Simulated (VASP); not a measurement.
Computed with modified Becke-Johnson potential (mBJ), VASP's PBE PAW potentials (set 64) (plane waves; VASP).

VASP ran on this input.

### POSCAR
```
Ge
5.5515590
  0.9999999690   0.0000000000   0.0000000000
  0.0000000000   0.7190469575   0.0000000000
  0.0000000000   0.0000000000   0.7298690698
Ge
4
Cart
  0.0011459468   0.0000000000   0.0000000000
  0.2488540455   0.0000000000   0.3649345349
  0.5011459313   0.3595234788   0.3649345349
  0.7488540300   0.3595234788   0.0000000000
```

**KPOINTS_OPT**
```
k-points along high-symmetry lines
15
Line-mode
Reciprocal
  0.000000   0.000000   0.000000 ! GAMMA
  0.500000   0.500000   0.000000 ! S

  0.000000   0.000000   0.000000 ! GAMMA
  0.000000   0.000000   0.500000 ! Z

  0.000000   0.000000   0.000000 ! GAMMA
  0.500000   0.000000   0.000000 ! X

  0.000000   0.000000   0.000000 ! GAMMA
  0.000000   0.500000   0.000000 ! Y

  0.000000   0.000000   0.000000 ! GAMMA
  0.500000   0.000000   0.500000 ! U

  0.000000   0.000000   0.000000 ! GAMMA
  0.000000   0.500000   0.500000 ! T

  0.500000   0.500000   0.000000 ! S
  0.500000   0.500000   0.500000 ! R

  0.000000   0.000000   0.500000 ! Z
  0.500000   0.500000   0.500000 ! R
```

### INCAR
```
! general
SYSTEM   =  Ge
PREC     =  Accurate
ENCUT    =  400
LREAL    =  .FALSE.
LASPH    =  .TRUE.

! electronic loop
EDIFF    =  1E-6
NELM     =  200
ALGO     =  Normal
LMAXMIX  =  4
LMIXTAU  =  .TRUE.

! smearing
ISMEAR   =  0
SIGMA    =  0.05

! functional
METAGGA  =  MBJ

! ions
ISIF     =  0

! output
LWAVE    =  .FALSE.
LCHARG   =  .FALSE.
LORBIT   =  11
```

File KPOINTS:
```
Automatic mesh
0
gamma
4 6 6
```

POTCAR, in this order: Ge_d (PBE.64 set). Program: vasp_std. Read from the step before: WAVECAR.

Output

**OSZICAR**
```
       N       E                     dE             d eps       ncg     rms          rms(c)
DAV:   1     0.436735161616E+03    0.43674E+03   -0.68280E+00  3976   0.304E+01    0.252E+00
DAV:   2     0.436626976974E+03   -0.10818E+00   -0.28161E+00  3226   0.107E+01    0.199E+00
DAV:   3     0.437562871872E+03    0.93589E+00   -0.17958E-01  3879   0.414E+00    0.118E+00
DAV:   4     0.438722578994E+03    0.11597E+01   -0.33119E-01  3366   0.370E+00    0.329E-01
DAV:   5     0.438802891605E+03    0.80313E-01   -0.16937E-01  3335   0.337E+00    0.234E-01
DAV:   6     0.439008568279E+03    0.20568E+00   -0.14822E-02  3304   0.634E-01    0.816E-02
DAV:   7     0.439093783475E+03    0.85215E-01   -0.64934E-03  3446   0.433E-01    0.468E-02
DAV:   8     0.439123361848E+03    0.29578E-01   -0.33051E-03  3435   0.269E-01    0.283E-02
DAV:   9     0.439127167190E+03    0.38053E-02   -0.32381E-04  4071   0.214E-01    0.159E-02
DAV:  10     0.439139872731E+03    0.12706E-01   -0.15444E-04  3208   0.534E-02    0.560E-03
DAV:  11     0.439140193241E+03    0.32051E-03   -0.39615E-05  3082   0.458E-02    0.395E-03
DAV:  12     0.439140957959E+03    0.76472E-03   -0.38177E-06  2799   0.119E-02    0.311E-03
DAV:  13     0.439142091870E+03    0.11339E-02   -0.10864E-06  2267   0.906E-03    0.192E-03
DAV:  14     0.439141272445E+03   -0.81942E-03   -0.36815E-07  1709   0.499E-03    0.788E-04
DAV:  15     0.439141244576E+03   -0.27870E-04   -0.14520E-07  1683   0.467E-03    0.875E-04
DAV:  16     0.439140444128E+03   -0.80045E-03   -0.34995E-08  1650   0.172E-03    0.338E-04
DAV:  17     0.439140114453E+03   -0.32968E-03   -0.31439E-08  1619   0.179E-03    0.219E-04
DAV:  18     0.439139899576E+03   -0.21488E-03   -0.14375E-08  1617   0.993E-04    0.855E-05
DAV:  19     0.439139884219E+03   -0.15358E-04   -0.71373E-09  1617   0.741E-04    0.908E-05
DAV:  20     0.439139845849E+03   -0.38369E-04   -0.27283E-09  1614   0.378E-04    0.762E-05
DAV:  21     0.439139828378E+03   -0.17471E-04   -0.94197E-10  1614   0.219E-04    0.595E-05
DAV:  22     0.439139757907E+03   -0.70472E-04   -0.65397E-10  1614   0.196E-04    0.860E-06
DAV:  23     0.439139758702E+03    0.79543E-06   -0.32060E-10  1614   0.108E-04
   1 F= 0.43913976E+03 E0= 0.43913976E+03  d E =-.205105E-10
       N       E                     dE             ncg
       N       E                     dE             ncg
       N       E                     dE             ncg
```

OUTCAR:
```
------------------------ aborting loop because EDIFF is reached ----------------------------------------
  volume of cell :       89.79
      direct lattice vectors                 reciprocal lattice vectors
     5.551558828  0.000000000  0.000000000     0.180129587  0.000000000  0.000000000
     0.000000000  3.991831609  0.000000000     0.000000000  0.250511569  0.000000000
     0.000000000  0.000000000  4.051911203     0.000000000  0.000000000  0.246797116
 POSITION                                       TOTAL-FORCE (eV/Angst)
 -----------------------------------------------------------------------------------
      0.00636      0.00000      0.00000        -0.181563      0.000000      0.000000
      1.38153      0.00000      2.02596         0.181563      0.000000      0.000000
      2.78214      1.99592      2.02596        -0.181563      0.000000      0.000000
      4.15731      1.99592      0.00000         0.181563     -0.000000      0.000000
 -----------------------------------------------------------------------------------
    total drift:                                0.000000     -0.000000      0.000000
  FREE ENERGIE OF THE ION-ELECTRON SYSTEM (eV)
  ---------------------------------------------------
  free  energy   TOTEN  =       439.1397587019 eV

  energy  without entropy=      439.1397587020  energy(sigma->0) =      439.13975870

     CMBJ =    1.0000

     CMBJA=   -0.0120

     CMBJB=    1.0230

     CMBJE=    0.5000

    CMBJ =    1.2167

 total charge

# of ion       s       p       d       tot
------------------------------------------
    1        0.996   1.263  10.023  12.281
    2        0.996   1.263  10.023  12.281
    3        0.996   1.263  10.023  12.281
    4        0.996   1.263  10.023  12.281
--------------------------------------------------
tot          3.982   5.051  40.091  49.124
```
(Selected blocks of OUTCAR.)

OUTCAR:
```
 val. band max:        5.2546784964   @ k =   0.0000   0.0000   0.0000

 cond. band min:       5.7724316253   @ k =   0.5000   0.5000   0.0000


 Fermi energy:         5.5677042447

 k-point     1 :       0.0000    0.0000    0.0000
  band No.  band energies     occupation
      1     -20.0292      2.00000
      2     -20.0204      2.00000
      3     -20.0000      2.00000
      4     -19.9995      2.00000
      5     -19.9874      2.00000
      6     -19.9278      2.00000
      7     -19.9270      2.00000
      8     -19.9253      2.00000
      9     -19.9240      2.00000
     10     -19.8124      2.00000
     11     -19.8113      2.00000
     12     -19.7807      2.00000
     13     -19.7715      2.00000
     14     -19.7526      2.00000
     15     -19.7413      2.00000
     16     -19.7361      2.00000
     17     -19.7123      2.00000
     18     -19.7024      2.00000
     19     -19.6987      2.00000
     20     -19.6921      2.00000
     21      -7.5515      2.00000
     22      -3.5681      2.00000
     23      -3.5031      2.00000
     24       1.8976      2.00000
     25       2.0804      2.00000
     26       4.9815      2.00000
     27       5.1255      2.00000
     28       5.2547      2.00000
     29       5.9497      0.00000
     30       6.1063      0.00000
     31       6.3419      0.00000
     32       7.8911      0.00000
     33       7.9158      0.00000

 k-point     2 :       0.2500    0.0000    0.0000
  band No.  band energies     occupation
      1     -20.0254      2.00000
      2     -20.0162      2.00000
      3     -20.0048      2.00000
      4     -19.9991      2.00000
      5     -19.9930      2.00000
      6     -19.9655      2.00000
      7     -19.9180      2.00000
      8     -19.9119      2.00000
      9     -19.8721      2.00000
     10     -19.8552      2.00000
     11     -19.8252      2.00000
     12     -19.7693      2.00000
     13     -19.7646      2.00000
     14     -19.7440      2.00000
     15     -19.7347      2.00000
...
```

mBJ is a potential without an energy functional, so only the levels count.

The compound is Ge in the diamond structure. This cell is strained to an orthorhombic shape: its edges no longer stand in the ratio √2 : 1 : 1 of the cubic crystal.
